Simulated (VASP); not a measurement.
```yaml
crystal:
  lattice:
    - [-3.35162, 4.74261, 2.94698]
    - [3.35162, -4.74261, 2.94698]
    - [3.35162, 4.74261, -2.94698]
  atoms:
    - { symbol: Si, position: [0.75316, 0.74886, 0.99811] }
    - { symbol: Si, position: [0.25581, 0.25503, 0.00686] }
    - { symbol: Se, position: [0.36845, 0.68080, 0.05343] }
    - { symbol: Se, position: [0.61724, 0.33020, 0.94241] }
    - { symbol: Se, position: [0.13378, 0.18975, 0.32685] }
    - { symbol: Se, position: [0.87156, 0.79537, 0.67234] }
```

Method: PBE GGA, VASP's PBE PAW potentials (set 64) (plane waves; VASP 6.6.1). Numerical set-up: 300 eV cut-off, 3×3×3 Γ-centred mesh, Gaussian smearing of 0.010 eV, potentials Si Se.

**Question.** Give the stress tensor in GPa (positive for a compressed cell).

**Answer.** 
```
 2.46  -4.03   0.05
-4.03   2.35  -0.74
 0.05  -0.74   3.20
```
The pressure is its mean diagonal, 2.67 GPa.

The structure comes from a computed database's SiSe2 entry; how it stands against other phases isn't given here. The cell was not relaxed at this level, atoms are displaced from their ideal sites. The k-mesh is coarse (spacing up to 0.47 per Å, 2π included), so the numbers may not be converged in it.
